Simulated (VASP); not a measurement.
# Y (Im-3m) in VASP: single point with PBE

Aim: the single point of Y with PBE.

All numbers are computed with VASP 6.6.1; they aren't measurements. Logs are shortened: lines on timing, memory, paths and dates and some standing lists are left out, and cuts for length are marked.

## Step 1: The cell of the first run

It takes space group Im-3m (No. 229, cubic). The conventional cell has a = 4.270 Å, b = 4.270 Å, c = 4.270 Å, α = 90.00°, β = 90.00°, γ = 90.00°. Y (site symmetry m-3m) has 14 Y at 3.70 to 4.27 Å within 4.9 Å.

This isn't the form of Y at room conditions, which is hcp.

## Step 2: Single point, PBE

Input file POSCAR:

```
Y
1.0
   -2.1347520000      2.1347520000      2.1347520000
    2.1347520000     -2.1347520000      2.1347520000
    2.1347520000      2.1347520000     -2.1347520000
Y
1
Direct
    0.0000000000      0.0000000000      0.0000000000
```

Input file INCAR.step1:

```
SYSTEM = Y
PREC     = Accurate       ! precision mode
ENCUT    = 520            ! plane-wave cutoff, eV
EDIFF    = 1E-6           ! SCF threshold, eV
ISMEAR   = -1             ! smearing method
SIGMA    = 0.1            ! smearing width, eV
LREAL    = .False.        ! projectors in reciprocal space
LASPH    = .True.         ! aspherical terms in the spheres
NELM     = 100            ! most SCF steps
ALGO     = Normal         ! electronic algorithm
ISIF     = 2              ! what is computed and relaxed
LWAVE    = .False.        ! write WAVECAR
LCHARG   = .True.         ! write CHGCAR
LMAXMIX  = 4              ! l up to which the mixer works
GGA      = PE             ! functional
NBANDS   = 12             ! bands
```

Input file KPOINTS.step1:

```
regular mesh
0
Gamma
  11 11 11
  0 0 0
```

Input file INCAR.step2:

```
SYSTEM = Y
PREC     = Accurate       ! precision mode
ENCUT    = 520            ! plane-wave cutoff, eV
EDIFF    = 1E-6           ! SCF threshold, eV
ISMEAR   = -5             ! smearing method
SIGMA    = 0.1            ! smearing width, eV
LREAL    = .False.        ! projectors in reciprocal space
LASPH    = .True.         ! aspherical terms in the spheres
NELM     = 100            ! most SCF steps
ALGO     = Normal         ! electronic algorithm
ISIF     = 2              ! what is computed and relaxed
LWAVE    = .False.        ! write WAVECAR
LCHARG   = .False.        ! write CHGCAR
LMAXMIX  = 4              ! l up to which the mixer works
GGA      = PE             ! functional
LORBIT   = 11             ! projections on sites
NEDOS    = 2001           ! points of the DOS
ICHARG   = 11             ! starting density
```

Input file KPOINTS.step2:

```
regular mesh
0
Gamma
  17 17 17
  0 0 0
```

Potentials or basis: VASP PAW PBE potentials, release 64 (Y_sv).

The run is started by

```
> cat potpaw_PBE.64/Y_sv/POTCAR > POTCAR
> cp INCAR.step1 INCAR
> cp KPOINTS.step1 KPOINTS
> mpirun -np 1 vasp_std > vasp.out
> cp INCAR.step2 INCAR
> cp KPOINTS.step2 KPOINTS
> mpirun -np 1 vasp_std > vasp.out
```

OUTCAR:

```text
SYSTEM = Y
   PREC = Accurate
   ENCUT = 520
   EDIFF = 1E-6
   ISMEAR = -5
   LREAL = .False.
   LASPH = .True.
   NELM = 100
   ISIF = 2
   GGA = PE
   LORBIT = 11
   ICHARG = 11

 ion  position               nearest neighbor table
   1  0.000  0.000  0.000-

  LATTYP: Found a body centered cubic cell.
 ALAT       =     4.2695040000

  Lattice vectors:

 A1 = (  -2.1347520000,   2.1347520000,   2.1347520000)
 A2 = (   2.1347520000,  -2.1347520000,   2.1347520000)
 A3 = (   2.1347520000,   2.1347520000,  -2.1347520000)

Analysis of symmetry for initial positions (statically):
=====================================================================
 Subroutine PRICEL returns:
 Original cell was already a primitive cell.

 Routine SETGRP: Setting up the symmetry group for a
 body centered cubic supercell.

 Subroutine GETGRP returns: Found 48 space group operations
 (whereof 48 operations were pure point group operations)
 out of a pool of 48 trial point group operations.

The static configuration has the point symmetry O_h .

Analysis of symmetry for dynamics (positions and initial velocities):
=====================================================================
 Subroutine PRICEL returns:
 Original cell was already a primitive cell.

 Routine SETGRP: Setting up the symmetry group for a
 body centered cubic supercell.

 Subroutine GETGRP returns: Found 48 space group operations
 (whereof 48 operations were pure point group operations)
 out of a pool of 48 trial point group operations.

The dynamic configuration has the point symmetry O_h .

 Subroutine INISYM returns: Found 48 space group operations
 (whereof 48 operations are pure point group operations),
 and found     1 'primitive' translations

----------------------------------------------------------------------------------------

                                     Primitive cell

  volume of cell :      38.9137

  direct lattice vectors                    reciprocal lattice vectors
    -2.134752000  2.134752000  2.134752000     0.000000000  0.234219244  0.234219244
     2.134752000 -2.134752000  2.134752000     0.234219244  0.000000000  0.234219244
     2.134752000  2.134752000 -2.134752000     0.234219244  0.234219244  0.000000000

  length of vectors
     3.697498926  3.697498926  3.697498926     0.331236032  0.331236032  0.331236032

  position of ions in fractional coordinates (direct lattice)
     0.000000000  0.000000000  0.000000000

  ion indices of the primitive-cell ions
   primitive index   ion index
                 1           1

----------------------------------------------------------------------------------------

 KPOINTS: regular mesh

Automatic generation of k-mesh.
 Grid dimensions read from file:
 generate k-points for:   17   17   17

 Generating k-lattice:

  Cartesian coordinates                     Fractional coordinates (reciprocal lattice)
     0.000000000  0.013777603  0.013777603     0.058823529  0.000000000  0.000000000
     0.013777603  0.000000000  0.013777603     0.000000000  0.058823529  0.000000000
     0.013777603  0.013777603  0.000000000     0.000000000  0.000000000  0.058823529

  Length of vectors
     0.019484472  0.019484472  0.019484472

  Shift w.r.t. Gamma in fractional coordinates (k-lattice)
     0.000000000  0.000000000  0.000000000

 TETIRR: Found   5734 inequivalent tetrahedra from    29478

 Subroutine IBZKPT returns following result:
 ===========================================

 Found    165 irreducible k-points:

 Following reciprocal coordinates:
            Coordinates               Weight
  0.000000  0.000000  0.000000      1.000000
  0.058824  0.000000  0.000000     12.000000
  0.117647  0.000000  0.000000     12.000000
  0.176471  0.000000  0.000000     12.000000
  0.235294  0.000000  0.000000     12.000000
  0.294118  0.000000  0.000000     12.000000
[... 16 lines left out ...]
  0.411765  0.117647  0.000000     48.000000
  0.176471  0.176471  0.000000     24.000000
 [... further k-points ...]
   k-points           NKPTS =    165   k-points in BZ     NKDIM =    165   number of bands    NBANDS=      9
   number of dos      NEDOS =   2001   number of ions     NIONS =      1
   total plane-waves  NPLWV =  21952
   dimension x,y,z NGX =    28 NGY =   28 NGZ =   28
   dimension x,y,z NGXF=    56 NGYF=   56 NGZF=   56
   ions per type =               1
   NGX,Y,Z   is equivalent  to a cutoff of  12.59, 12.59, 12.59 a.u.
   NGXF,Y,Z  is equivalent  to a cutoff of  25.18, 25.18, 25.18 a.u.
 SYSTEM =  Y
   PREC   = accura    normal or accurate (medium, high low for compatibility)
   ISTART =      0    job   : 0-new  1-cont  2-samecut
   ICHARG =     11    charge: 1-file 2-atom 10-const
   ISPIN  =      1    spin polarized calculation?
   LNONCOLLINEAR =      F non collinear calculations
   LSORBIT =      F    spin-orbit coupling
   LASPH  =      T    aspherical Exc in radial PAW
   ENCUT  =  520.0 eV  38.22 Ry    6.18 a.u.   6.87  6.87  6.87*2*pi/ulx,y,z
   NELM   =    100;   NELMIN=  2; NELMDL=  0     # of ELM steps
   EDIFF  = 0.1E-05   stopping-criterion for ELM
   LREAL  =      F    real-space projection
   EDIFFG = 0.1E-04   stopping-criterion for IOM
   NSW    =      0    number of steps for IOM
   IBRION =     -1    ionic relax: 0-MD 1-quasi-New 2-CG
   NFREE  =      0    steps in history (QN), initial steepest desc. (CG)
   ISIF   =      2    stress and relaxation
   ISYM   =      2    0-nonsym 1-usesym 2-fastsym
   POTIM  = 0.5000    time-step for ionic-motion
   TEBEG  =    0.0;   TEEND  =   0.0 temperature during run
   PSTRESS=    0.0 pullay stress
   NELECT =      11.0000    total number of electrons
   NUPDOWN=      -1.0000    fix difference up-down
   EMIN   =  10.00;   EMAX   =-10.00  energy-range for DOS
   EFERMI =   0.00;   METHOD = LEGACY
   ISMEAR =    -5;   SIGMA  =   0.10  broadening in eV -4-tet -1-fermi 0-gaus
   EFERMI_NEDOS =   21; number of points for ismear=-14 and -15
   IALGO  =     38    algorithm
   IMIX   =      4    mixing-type and parameters
     AMIX     =   0.40;   BMIX     =  1.00
     AMIX_MAG =   1.60;   BMIX_MAG =  1.00
  volume/ion in A,a.u.               =      38.91       262.60
  Fermi-wavevector in a.u.,A,eV,Ry     =   1.074414  2.030348 15.706094  1.154365
  Thomas-Fermi vector in A             =   2.210241
   LORBIT       =     11    0 simple, 1 ext, 2 COOP (PROOUT), +10 PAW based schemes
   GGA     = PE    functional components
   LHFCALC =     F    Hartree Fock is set to
   AEXX    =    0.0000 exact exchange contribution
   IVDW    =     0    specifies the selected vdW correction
   LEPSILON=     F    determine dielectric tensor
   LRPA    =     F    only Hartree local field effects (RPA)
 non-spin polarized calculation
 Fermi weights with tetrahedron method with Bloechl corrections
  energy-cutoff  :      520.00
  volume of cell :       38.91
 maximum number of plane-waves:      1067

 number of electron      10.9999999 magnetization

 Free energy of the ion-electron system (eV)
  ---------------------------------------------------
  ext. energy  EPLUGINS =         0.00000000
  ---------------------------------------------------
  free energy    TOTEN  =        -6.20227763 eV

  energy without entropy =       -6.20227763  energy(sigma->0) =       -6.20227763

 E-fermi :   2.3465     XC(G=0):  -8.8043

 val. band max:        2.3559901708   @ k =  -0.2941   0.2941   0.2941
 cond. band min:       2.3650115665   @ k =   0.3529   0.1765   0.0000
 fundamental gap:      0.0090213957
 Fermi energy:         2.3464898579

 k-point     1 :       0.0000    0.0000    0.0000
  band No.  band energies     occupation
      1     -40.9695      2.00000
      2     -20.7483      2.00000
      3     -20.7483      2.00000
      4     -20.7483      2.00000
      5      -2.1589      2.00000
      6       3.8009      0.00000
      7       3.8009      0.00000
      8       3.8009      0.00000
      9       5.3957      0.00000

 k-point     2 :       0.0588    0.0000    0.0000
  band No.  band energies     occupation
      1     -40.9685      2.00000
      2     -20.7590      2.00000
      3     -20.7518      2.00000
      4     -20.7483      2.00000
      5      -2.0831      2.00000
      6       3.7482      0.00000
      7       3.7782      0.00000
      8       3.8714      0.00000
      9       5.3304      0.00000

 k-point     3 :       0.1176    0.0000    0.0000
  band No.  band energies     occupation
      1     -40.9654      2.00000
      2     -20.7893      2.00000
      3     -20.7617      2.00000
      4     -20.7483      2.00000
      5      -1.8603      2.00000
      6       3.6038      0.00000
      7       3.6844      0.00000
      8       4.0807      0.00000
      9       5.1602      0.00000

 k-point     4 :       0.1765    0.0000    0.0000
  band No.  band energies     occupation
      1     -40.9609      2.00000
      2     -20.8348      2.00000
      3     -20.7768      2.00000
      4     -20.7483      2.00000
      5      -1.5055      2.00000
      6       3.4012      0.00000
      7       3.4769      0.00000
      8       4.4222      0.00000
      9       5.0622      0.00000
[... 205 lines left out ...]
 k-point    22 :       0.3529    0.1176    0.0000
  band No.  band energies     occupation
      1     -40.9395      2.00000
      2     -21.0208      2.00000
      3     -20.8525      2.00000
      4     -20.7630      2.00000
      5       0.5832      2.00000
      6       2.5009     -0.03611
      7       2.6673      0.00000
      8       5.1992      0.00000
      9       5.7939      0.00000

 k-point    23 :       0.4118    0.1176    0.0000
  band No.  band energies     occupation
      1     -40.9376      2.00000
      2     -21.0367      2.00000
      3     -20.8610      2.00000
      4     -20.7632      2.00000
      5       0.7941      2.00000
      6       2.5354     -0.03231
      7       2.5953      0.00000
      8       5.1966      0.00000
      9       5.8577      0.00000

 k-point    24 :       0.1765    0.1765    0.0000
  band No.  band energies     occupation
      1     -40.9484      2.00000
      2     -20.9422      2.00000
      3     -20.8131      2.00000
      4     -20.7679      2.00000
      5      -0.3726      2.00000
      6       2.7728     -0.00007
      7       2.9725      0.00000
      8       4.9255      0.00000
      9       5.6439      0.00000

 [... further k-points ...]

------------------------ aborting loop because EDIFF is reached ----------------------------------------

  FORCE on cell =-STRESS in cart. coord.  units (eV):
  Direction    XX          YY          ZZ          XY          YZ          ZX
  --------------------------------------------------------------------------------------
  -------------------------------------------------------------------------------------
  Total       -1.2985861     -1.2985861     -1.2985861     -0.0000000     -0.0000000      0.0000000
  in kB      -53.4661666    -53.4661666    -53.4661666     -0.0000000     -0.0000000      0.0000000
  external PRESSURE =     -53.4661666 kB  Pullay stress =       0.0000000 kB

 VOLUME and BASIS-vectors are now :
 -----------------------------------------------------------------------------
  energy-cutoff  :      520.00
  volume of cell :       38.91
      direct lattice vectors                 reciprocal lattice vectors
    -2.134752000  2.134752000  2.134752000     0.000000000  0.234219244  0.234219244
     2.134752000 -2.134752000  2.134752000     0.234219244  0.000000000  0.234219244
     2.134752000  2.134752000 -2.134752000     0.234219244  0.234219244  0.000000000

 POSITION                                       TOTAL-FORCE (eV/Angst)
 -----------------------------------------------------------------------------------
      0.00000      0.00000      0.00000         0.000000     -0.000000      0.000000
 -----------------------------------------------------------------------------------
    total drift:                                0.000000     -0.000000     -0.000000

  FREE ENERGIE OF THE ION-ELECTRON SYSTEM (eV)
  ---------------------------------------------------
  free  energy   TOTEN  =        -6.2022776345 eV

  energy  without entropy=       -6.2022776345  energy(sigma->0) =       -6.20227763

 total charge

# of ion       s       p       d       f       tot
--------------------------------------------------
    1        2.251   6.194   0.773   0.004   9.223
```

It took 92 s on 1 thread of Intel Xeon 8259CL, shared host; peak memory 0.21 GiB.

What came out:

- Valence electrons inside the program's atomic spheres: Y 9.22

Levels at points of the mesh, in eV from the Fermi level:
```tsv
k point	band 2	band 3	band 4	band 5	band 6	band 7	band 8	band 9
(0.00, 0.00, 0.00)	-23.09	-23.09	-23.09	-4.51	1.45	1.45	1.45	3.05
```
